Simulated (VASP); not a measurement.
OSZICAR of a VASP run on MnO₂ (rutile):

### OSZICAR
```
       N       E                     dE             d eps       ncg     rms          rms(c)
DAV:   1     0.647843616002E+03    0.64784E+03   -0.28722E+04  7408   0.201E+03
DAV:   2     0.194349444685E+02   -0.62841E+03   -0.59163E+03  7768   0.568E+02
DAV:   3    -0.612289851838E+02   -0.80664E+02   -0.78739E+02  9138   0.192E+02
DAV:   4    -0.644308518947E+02   -0.32019E+01   -0.29279E+01  8288   0.334E+01
DAV:   5    -0.644872567225E+02   -0.56405E-01   -0.56378E-01  7622   0.518E+00    0.436E+01
DAV:   6    -0.609621387390E+02    0.35251E+01   -0.17708E+02  9232   0.120E+02    0.579E+01
DAV:   7    -0.504352143319E+02    0.10527E+02   -0.13896E+02  9508   0.126E+02    0.201E+01
DAV:   8    -0.483870339029E+02    0.20482E+01   -0.90926E+00  7710   0.284E+01    0.860E+00
DAV:   9    -0.479073552343E+02    0.47968E+00   -0.22508E+00  9666   0.154E+01    0.309E+00
DAV:  10    -0.479236906782E+02   -0.16335E-01   -0.21413E-01  7476   0.378E+00    0.165E+00
DAV:  11    -0.479172059190E+02    0.64848E-02   -0.34018E-02  7686   0.195E+00    0.440E-01
DAV:  12    -0.479175852482E+02   -0.37933E-03   -0.30731E-03  8292   0.596E-01    0.229E-01
DAV:  13    -0.479174948513E+02    0.90397E-04   -0.22803E-04  8174   0.180E-01    0.985E-02
DAV:  14    -0.479174548875E+02    0.39964E-04   -0.10444E-04  8148   0.131E-01    0.385E-02
DAV:  15    -0.479174485028E+02    0.63847E-05   -0.13320E-04  7668   0.152E-01    0.276E-02
DAV:  16    -0.479174447319E+02    0.37709E-05   -0.22165E-05  7316   0.639E-02    0.995E-03
DAV:  17    -0.479174444834E+02    0.24858E-06   -0.32234E-06  6766   0.243E-02
   1 F= -.47917444E+02 E0= -.47917666E+02  d E =-.479174E+02  mag=    -0.0000
       N       E                     dE             d eps       ncg     rms          rms(c)
DAV:   1    -0.479183254980E+02   -0.88077E-03   -0.43643E-02  7200   0.170E+00    0.238E-01
DAV:   2    -0.479178413695E+02    0.48413E-03   -0.13254E-03  7706   0.408E-01    0.140E-01
DAV:   3    -0.479177573363E+02    0.84033E-04   -0.68161E-04  9798   0.319E-01    0.123E-01
DAV:   4    -0.479176516442E+02    0.10569E-03   -0.40226E-04  9600   0.261E-01    0.405E-02
DAV:   5    -0.479176509255E+02    0.71867E-06   -0.29276E-05  7884   0.525E-02    0.179E-02
DAV:   6    -0.479176502541E+02    0.67139E-06   -0.16148E-06  4304   0.119E-02
   2 F= -.47917650E+02 E0= -.47917891E+02  d E =-.205771E-03  mag=    -0.0000
```

### Question
Which electronic solver shows in the log?

### Answer
It is blocked Davidson (ALGO = Normal, or the opening steps of other solvers). The INCAR had ALGO = Normal.

### Question
How was spin treated?

### Answer
Collinear spin (ISPIN = 2): the summary line carries one mag value, 0.00 μB in the cell. That total doesn't mean a non-magnetic state: the run is antiferromagnetic, and the two Mn atoms' moments of +2.44 and -2.44 μB cancel.

### Question
Can the final energy be trusted as converged?

### Answer
The run converged. It stopped with EDIFF = 1E-6, NELM = 100, NSW = 60 and EDIFFG = -0.02 after 2 ionic steps (PW91 GGA, plane waves, VASP's PBE PAW potentials (set 64)).

The compound is MnO2 in the rutile structure. This run relaxes it. Symmetry was kept, so distortions that lower it aren't found. The start is the result of an earlier pass.
